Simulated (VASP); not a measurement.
A convergence study with VASP on MoS$_{2}$ (atoms displaced from the space group 194 structure): a few settings are varied, all else stays as given below, so the limit is that of these other settings. The cell's lengths are 1 % over those of the tabulated start and one atom is moved, so it is off equilibrium.

```
CELL_PARAMETERS angstrom
      1.59580    -2.76401     0.00000
      1.59580     2.76401     0.00000
      0.00000     0.00000    12.42300
ATOMIC_POSITIONS crystal
  Mo 0.33333 0.66667 0.25000
  Mo 0.66667 0.33333 0.75000
  S  0.33333 0.66667 0.87900
  S  0.66667 0.33333 0.37900
  S  0.66667 0.33333 0.12100
  S  0.35232 0.68565 0.62100
```

Calculation: LDA (Ceperley-Alder, Perdew-Zunger), VASP's LDA PAW potentials (set 64) (plane waves; VASP). The last row used: LREAL = Auto, 600 eV cut-off, 7×7×2 Γ-centred mesh, Gaussian smearing of 0.050 eV, potentials Mo_sv S.

```tsv
setting	E (eV/atom)	pressure (GPa)	largest force (eV/Å)	plane waves
ENCUT = 300, LREAL = .FALSE., PREC = Normal	-8.1096	-10.95	1.280	1320
ENCUT = 400, LREAL = .FALSE., PREC = Normal	-8.1108	-10.74	1.285	2018
ENCUT = 500, LREAL = .FALSE., PREC = Normal	-8.1111	-10.55	1.286	2810
ENCUT = 600, LREAL = .FALSE., PREC = Normal	-8.1114	-10.53	1.288	3684
ENCUT = 300, LREAL = .FALSE., PREC = Accurate	-8.1095	-10.96	1.280	1320
ENCUT = 400, LREAL = .FALSE., PREC = Accurate	-8.1108	-10.73	1.285	2018
ENCUT = 500, LREAL = .FALSE., PREC = Accurate	-8.1111	-10.55	1.286	2810
ENCUT = 600, LREAL = .FALSE., PREC = Accurate	-8.1114	-10.52	1.287	3684
ENCUT = 300, LREAL = Auto, PREC = Normal	-8.1099	-10.90	1.282	1320
ENCUT = 400, LREAL = Auto, PREC = Normal	-8.1112	-10.71	1.285	2018
ENCUT = 500, LREAL = Auto, PREC = Normal	-8.1119	-10.61	1.277	2810
ENCUT = 600, LREAL = Auto, PREC = Normal	-8.1118	-10.50	1.300	3684
ENCUT = 300, LREAL = Auto, PREC = Accurate	-8.1097	-10.96	1.281	1320
ENCUT = 400, LREAL = Auto, PREC = Accurate	-8.1111	-10.73	1.286	2018
ENCUT = 500, LREAL = Auto, PREC = Accurate	-8.1116	-10.57	1.287	2810
ENCUT = 600, LREAL = Auto, PREC = Accurate	-8.1118	-10.53	1.287	3684
```

With LREAL = Auto and PREC = Normal, the largest force scatters between 1.277 and 1.300 eV/Å instead of settling as the cut-off rises. With PREC = Accurate it stays between 1.281 and 1.287 eV/Å.

Left out are rungs that failed or repeat a setting and relaxations that didn't move; long series are thinned to 24 rows.

The compound is MoS2 in the 2H layered structure. The cell was not relaxed at this level, it is distorted from the ideal structure.
